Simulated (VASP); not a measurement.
Computed with PBEsol GGA, VASP's PBE PAW potentials (set 64) (plane waves; VASP).

VASP input:

### INCAR
```
SYSTEM  =  Be2C
PREC  =  Accurate; ENCUT  =  620; LREAL  =  .FALSE.
LASPH  =  .TRUE.
EDIFF  =  1E-6; NELM  =  100; ALGO  =  Normal
ISMEAR  =  0; SIGMA  =  0.05
GGA  =  PS
IBRION  =  2; NSW  =  40; ISIF  =  3
EDIFFG  =  -0.02; PSTRESS  =  50
LWAVE  =  .FALSE.; LCHARG  =  .FALSE.
```

**POSCAR**
```
Be2C
1
   -0.0000000000     2.1404268769     2.1404268769
    2.1404268769     0.0000000000     2.1404268769
    2.1404268769     2.1404268769    -0.0000000000
Be C
2 1
Direct
  0.2500000000   0.2500000000   0.2500000000
  0.7500000000   0.7500000000   0.7500000000
  0.0000000000   0.0000000000   0.0000000000
```

File KPOINTS:
```
Automatic mesh
0
Gamma
9 9 9
0 0 0
```

POTCAR, in this order: Be C (PBE.64 set). Program: vasp_std.

The run wrote:

**OSZICAR**
```
       N       E                     dE             d eps       ncg     rms          rms(c)
DAV:   1     0.725668402148E+01    0.72567E+01   -0.45122E+03   560   0.104E+03
DAV:   2    -0.190201560502E+02   -0.26277E+02   -0.23820E+02   912   0.145E+02
DAV:   3    -0.194810798686E+02   -0.46092E+00   -0.46092E+00   664   0.183E+01
DAV:   4    -0.194835931733E+02   -0.25133E-02   -0.25133E-02   928   0.147E+00
DAV:   5    -0.194835949038E+02   -0.17306E-05   -0.17305E-05   656   0.177E-02    0.534E+00
DAV:   6    -0.184779109164E+02    0.10057E+01   -0.39081E+00   568   0.112E+01    0.220E+00
DAV:   7    -0.184185493813E+02    0.59362E-01   -0.17331E-01   832   0.324E+00    0.125E+00
DAV:   8    -0.184056916697E+02    0.12858E-01   -0.10291E-02   568   0.129E+00    0.145E-01
DAV:   9    -0.184057025845E+02   -0.10915E-04   -0.82146E-05   936   0.952E-02    0.109E-01
DAV:  10    -0.184057218989E+02   -0.19314E-04   -0.95027E-05   648   0.679E-02    0.111E-02
DAV:  11    -0.184057182374E+02    0.36615E-05   -0.15147E-05   688   0.239E-02    0.350E-03
DAV:  12    -0.184057180726E+02    0.16486E-06   -0.14984E-06   416   0.920E-03
   1 F= -.17793663E+02 E0= -.17793663E+02  d E =-.177937E+02
```

OUTCAR:
```
------------------------ aborting loop because EDIFF is reached ----------------------------------------
  FORCE on cell =-STRESS in cart. coord.  units (eV):
  Direction    XX          YY          ZZ          XY          YZ          ZX
  --------------------------------------------------------------------------------------
  Total        0.6148110      0.6148110      0.6148110     -0.0000000     -0.0000000      0.0000000
  in kB       50.2251291     50.2251291     50.2251291     -0.0000000     -0.0000000      0.0000000
  external PRESSURE =       0.2251291 kB  Pullay stress =      50.0000000 kB
  volume of cell :       19.61
      direct lattice vectors                 reciprocal lattice vectors
     0.000000000  2.140426877  2.140426877    -0.233598263  0.233598263  0.233598263
     2.140426877  0.000000000  2.140426877     0.233598263 -0.233598263  0.233598263
     2.140426877  2.140426877  0.000000000     0.233598263  0.233598263 -0.233598263
  FREE ENERGIE OF THE ION-ELECTRON SYSTEM (eV)
  ---------------------------------------------------
  free  energy   TOTEN  =       -18.4057180726 eV

  energy  without entropy=      -18.4057180726  energy(sigma->0) =      -18.40571807
  enthalpy is  TOTEN    =       -17.7936628548 eV   P V=        0.6120552178

 reached required accuracy - stopping structural energy minimisation
```
(Selected blocks of OUTCAR.)

The compound is Be2C in the antifluorite structure. It was relaxed first under an external pressure of 5 GPa.
